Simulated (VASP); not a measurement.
Method: LDA (Ceperley-Alder, Perdew-Zunger), VASP's LDA PAW potentials (set 64) (plane waves; VASP).

A VASP calculation is set up with these files.

**POSCAR**
```
FeCo
1
    2.8086520000     0.0000000000     0.0000000000
    0.0000000000     2.8086520000     0.0000000000
    0.0000000000     0.0000000000     2.8086520000
Fe Co
1 1
Direct
  0.0000000000   0.0000000000   0.0000000000
  0.5000000000   0.5000000000   0.5000000000
```

### INCAR
```
! general
SYSTEM   =  FeCo
PREC     =  Accurate
ENCUT    =  300
LREAL    =  .FALSE.
LASPH    =  .TRUE.

! electronic loop
EDIFF    =  1E-6
NELM     =  100
ALGO     =  Normal
LMAXMIX  =  4

! smearing
ISMEAR   =  -1
SIGMA    =  0.1

! spin
ISPIN    =  2

! ions
ISIF     =  2

! output
LWAVE    =  .FALSE.
LCHARG   =  .FALSE.
LORBIT   =  11
```

### KPOINTS
```
Regular mesh
0
gamma
  13 13 13
0 0 0
```

POTCAR, in this order: Fe Co (LDA.64 set). Program: vasp_std. The INCAR's line for the spin-polarised start is left out here.

Output of the run:

OSZICAR:
```
       N       E                     dE             d eps       ncg     rms          rms(c)
DAV:   1     0.513221531617E+02    0.51322E+02   -0.59419E+03  5800   0.956E+02
DAV:   2    -0.176911176070E+02   -0.69013E+02   -0.63007E+02  5408   0.193E+02
DAV:   3    -0.189805169111E+02   -0.12894E+01   -0.12806E+01  6776   0.355E+01
DAV:   4    -0.189972196183E+02   -0.16703E-01   -0.16701E-01  7072   0.314E+00
DAV:   5    -0.189974349871E+02   -0.21537E-03   -0.21537E-03  6960   0.324E-01    0.169E+01
DAV:   6    -0.175585081552E+02    0.14389E+01   -0.99474E+00  5648   0.621E+01    0.795E+00
DAV:   7    -0.179269308493E+02   -0.36842E+00   -0.41770E+00  6856   0.429E+01    0.129E+01
DAV:   8    -0.173218078459E+02    0.60512E+00   -0.29848E+00  6976   0.327E+01    0.418E+00
DAV:   9    -0.173000939339E+02    0.21714E-01   -0.69952E-02  7760   0.434E+00    0.174E+00
DAV:  10    -0.172859940278E+02    0.14100E-01   -0.59217E-03  7624   0.127E+00    0.391E-01
DAV:  11    -0.172853067638E+02    0.68726E-03   -0.64130E-04  6824   0.420E-01    0.896E-02
DAV:  12    -0.172852696397E+02    0.37124E-04   -0.77231E-05  6616   0.138E-01    0.427E-02
DAV:  13    -0.172852685460E+02    0.10937E-05   -0.12500E-05  7016   0.598E-02    0.198E-02
DAV:  14    -0.172852687296E+02   -0.18358E-06   -0.15003E-06  3088   0.168E-02
   1 F= -.17285269E+02 E0= -.17254818E+02  d E =-.609010E-01  mag=     4.2944
```

File OUTCAR:
```
------------------------ aborting loop because EDIFF is reached ----------------------------------------
  FORCE on cell =-STRESS in cart. coord.  units (eV):
  Direction    XX          YY          ZZ          XY          YZ          ZX
  --------------------------------------------------------------------------------------
  Total       -1.5906906     -1.5906906     -1.5906906      0.0000000      0.0000000     -0.0000000
  in kB     -115.0277161   -115.0277161   -115.0277161      0.0000000      0.0000000     -0.0000000
  external PRESSURE =    -115.0277161 kB  Pullay stress =       0.0000000 kB
  volume of cell :       22.16
      direct lattice vectors                 reciprocal lattice vectors
     2.808652000  0.000000000  0.000000000     0.356042685  0.000000000  0.000000000
     0.000000000  2.808652000  0.000000000     0.000000000  0.356042685  0.000000000
     0.000000000  0.000000000  2.808652000     0.000000000  0.000000000  0.356042685
  FREE ENERGIE OF THE ION-ELECTRON SYSTEM (eV)
  ---------------------------------------------------
  free  energy   TOTEN  =       -17.2852687296 eV

  energy  without entropy=      -17.2243677134  energy(sigma->0) =      -17.25481822

 total charge

# of ion       s       p       d       tot
------------------------------------------
    1        0.486   0.547   6.211   7.244
    2        0.499   0.530   7.274   8.303
--------------------------------------------------
tot          0.985   1.077  13.485  15.546

 magnetization (x)

# of ion       s       p       d       tot
------------------------------------------
    1       -0.005  -0.030   2.614   2.580
    2       -0.007  -0.034   1.723   1.682
--------------------------------------------------
tot         -0.012  -0.064   4.337   4.262
```
(Selected blocks of OUTCAR.)

OUTCAR:
```
 val. band max:        8.1778956633   @ k =   0.3077   0.1538   0.0000

 cond. band min:       8.1891751188   @ k =   0.3846   0.3077   0.1538


 Fermi energy:         8.1866526421

 spin component 1

 k-point     1 :       0.0000    0.0000    0.0000
  band No.  band energies     occupation
      1      -0.9823      1.00000
      2       2.8692      1.00000
      3       2.8692      1.00000
      4       5.2759      1.00000
      5       5.2759      1.00000
      6       5.2759      1.00000
      7       6.5797      1.00000
      8       6.5797      1.00000
      9       7.6494      0.99538
     10       7.6494      0.99538
     11       7.6494      0.99538
     12      17.5662      0.00000
     13      17.5662      0.00000
     14      17.5662      0.00000
     15      23.5041      0.00000
     16      23.5041      0.00000

 k-point     2 :       0.0769    0.0000    0.0000
  band No.  band energies     occupation
      1      -0.8583      1.00000
      2       2.9213      1.00000
      3       2.9214      1.00000
      4       5.2750      1.00000
      5       5.2750      1.00000
      6       5.3089      1.00000
      7       6.5260      1.00000
      8       6.6006      1.00000
      9       7.5484      0.99831
     10       7.5484      0.99831
     11       7.6138      0.99676
     12      16.6945      0.00000
     13      17.7986      0.00000
     14      17.7986      0.00000
     15      23.5410      0.00000
     16      24.1492      0.00000

 k-point     3 :       0.1538    0.0000    0.0000
  band No.  band energies     occupation
      1      -0.4924      1.00000
      2       3.0644      1.00000
      3       3.0751      1.00000
      4       5.2768      1.00000
      5       5.2768      1.00000
      6       5.4063      1.00000
      7       6.3676      1.00000
      8       6.6618      1.00000
      9       7.2774      0.99989
     10       7.2774      0.99989
     11       7.5092      0.99886
...
```

At this cut-off the stress carries a Pulay error, which pulls relaxed volumes low.  The run has a spin-polarised start. FeCo is a metal here: the small distance between the printed band edges comes from the finite k-mesh and is no gap.

The structure comes from a computed database's FeCo entry; how it stands against other phases isn't given here. The cell was not relaxed at this level. The run is one of a series of settings (KPOINTS 13×13×13 Γ-centred mesh against the base run), some of them coarse on purpose.
